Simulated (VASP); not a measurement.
Sn (diamond) relaxed at rising pressure, in one space group throughout; other phases were not tried. The pressures are those reached. Computed with PBEsol GGA, VASP's PBE PAW potentials (set 64) (plane waves; VASP).

```
P (GPa)  V (Å³/atom)    k-mesh
-------  -----------  --------
-0.02         34.932  10×10×10
4.98          31.754  10×10×10
10.01         29.680     7×7×7
20.01         26.995     8×8×8
30.10         25.174  11×11×11
```

A change of mesh leaves a small step in the series.

Problem. Fit an equation of state and predict the volume at 44.89 GPa.

Solution. Least squares on the third-order Birch-Murnaghan form, P = (3B0/2)(y⁷ − y⁵)[1 + (3/4)(B′ − 4)(y² − 1)] with y = (V0/V)^(1/3), gives V0 = 34.911 Å³/atom, B0 = 42 GPa and B′ = 4.8, and so 23.308 Å³/atom. The run gave 23.279 Å³/atom, -0.1 % from the fit.

Pressures at which the relaxation failed are left out.

The crystal is elemental Sn in the diamond structure, grey tin, stable below 13 °C at ambient pressure only. Under pressure real tin turns into denser metallic phases, so the compressed diamond cells here are hypothetical.
